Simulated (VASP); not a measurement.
These are PBE GGA, VASP's PBE PAW potentials (set 64) (plane waves; VASP) values and carry that method's errors.

A VASP calculation is set up with these files.

### KPOINTS
```
Automatic mesh
0
Gamma
14 14 2
0 0 0
```

POSCAR:
```
Ag, (111) planes slid
21.2522630
  0.1360827786   0.0000000000   0.0000000000
 -0.0680413658   0.1178511201   0.0000000000
  0.0170103297   0.0098209306   1.0000000000
Ag
9
Cart
 -0.0000000680   0.0000000393   0.0001000000
  0.0680413099   0.0392837366   0.1112110000
  0.0000000453   0.0785674339   0.2223220000
  0.1360827890   0.0000000111   0.3334330000
  0.0680413884   0.0392837085   0.4445440000
  0.0000000048   0.0785674156   0.5556560000
  0.1360827485  -0.0000000072   0.6667670000
  0.0680413479   0.0392836901   0.7778780000
  0.0000000833   0.0785673874   0.8889890000
```

**INCAR**
```
# general
SYSTEM  = Ag, (111) planes slid
PREC    = Normal
ENCUT   = 400   # plane-wave cut-off (eV)
LREAL   = Auto
LASPH   = .TRUE.   # aspherical one-centre terms
SYMPREC = 1E-4

# electronic loop
EDIFF   = 1E-5   # SCF stop (eV)
NELM    = 100   # most electronic steps
NELMIN  = 4
ALGO    = Normal
LMAXMIX = 4   # l cut-off of mixed one-centre charges

# smearing
ISMEAR  = 1   # Methfessel-Paxton
SIGMA   = 0.1   # width (eV)

# functional
GGA     = PE   # PBE

# ions
IBRION  = 2
NSW     = 0
ISIF    = 2   # forces and stress, cell fixed
EDIFFG  = -0.03   # ionic stop

# output
LWAVE   = .TRUE.
LCHARG  = .FALSE.
```

POTCAR, in this order: Ag (PBE.64 set). Program: vasp_std.

The resulting files:

### OSZICAR
```
       N       E                     dE             d eps       ncg     rms          rms(c)
DAV:   1     0.620024619609E+03    0.62002E+03   -0.43645E+04 13620   0.135E+03
DAV:   2    -0.898913573841E+01   -0.62901E+03   -0.59881E+03 13753   0.340E+02
DAV:   3    -0.265011126158E+02   -0.17512E+02   -0.17248E+02 14685   0.613E+01
DAV:   4    -0.266324215557E+02   -0.13131E+00   -0.13109E+00 14404   0.502E+00
DAV:   5    -0.266335099005E+02   -0.10883E-02   -0.10883E-02 14461   0.491E-01    0.156E+01
DAV:   6    -0.244404446186E+02    0.21931E+01   -0.76723E+00 13983   0.160E+01    0.101E+01
DAV:   7    -0.243648894654E+02    0.75555E-01   -0.13415E-01 14139   0.170E+00    0.528E+00
DAV:   8    -0.243483464050E+02    0.16543E-01   -0.51931E-02 14598   0.267E+00    0.402E-01
DAV:   9    -0.243425701879E+02    0.57762E-02   -0.45282E-02 14450   0.243E+00    0.165E-01
DAV:  10    -0.243426303970E+02   -0.60209E-04   -0.16547E-03 14100   0.353E-01    0.527E-02
DAV:  11    -0.243426948798E+02   -0.64483E-04   -0.23059E-04 14660   0.873E-02    0.424E-02
DAV:  12    -0.243426895336E+02    0.53462E-05   -0.99347E-05  8712   0.109E-01
   1 F= -.24342690E+02 E0= -.24342883E+02  d E =0.579083E-03
```

File OUTCAR:
```
------------------------ aborting loop because EDIFF is reached ----------------------------------------
  FORCE on cell =-STRESS in cart. coord.  units (eV):
  Direction    XX          YY          ZZ          XY          YZ          ZX
  --------------------------------------------------------------------------------------
  Total        3.9335221      4.3596975      3.4355050     -0.3690792      0.0090640      0.0157031
  in kB       40.9392370     45.3747782     35.7559839     -3.8412956      0.0943358      0.1634342
  external PRESSURE =      40.6899997 kB  Pullay stress =       0.0000000 kB
  volume of cell :      153.94
      direct lattice vectors                 reciprocal lattice vectors
     2.892067000  0.000000000  0.000000000     0.345773455  0.199632368 -0.007842296
    -1.446033000  2.504603000  0.000000000     0.000000000  0.399264874 -0.003921153
     0.361508000  0.208717000 21.252263000     0.000000000  0.000000000  0.047053813
 POSITION                                       TOTAL-FORCE (eV/Angst)
 -----------------------------------------------------------------------------------
      1.44603      2.50460      0.00213        -0.100774     -0.058182      0.131669
      1.44603      0.83487      2.36349         0.006449      0.003723      0.003847
      0.00000      1.66974      4.72485        -0.002173     -0.001254      0.000158
      1.44603      2.50460      7.08621        -0.002251     -0.001300      0.000347
      1.44603      0.83487      9.44757         0.000000     -0.000000      0.000000
      0.00000      1.66974     11.80895         0.002251      0.001300     -0.000347
      1.44603      2.50460     14.17031         0.002173      0.001254     -0.000158
      1.44603      0.83487     16.53167        -0.006449     -0.003723     -0.003847
      0.00000      1.66973     18.89303         0.100774      0.058182     -0.131669
 -----------------------------------------------------------------------------------
    total drift:                                0.001012     -0.000036      0.001712
  FREE ENERGIE OF THE ION-ELECTRON SYSTEM (eV)
  ---------------------------------------------------
  free  energy   TOTEN  =       -24.3426895336 eV

  energy  without entropy=      -24.3432686165  energy(sigma->0) =      -24.34288256
```
(Selected blocks of OUTCAR.)

The cell is a supercell, built from Ag (fcc).
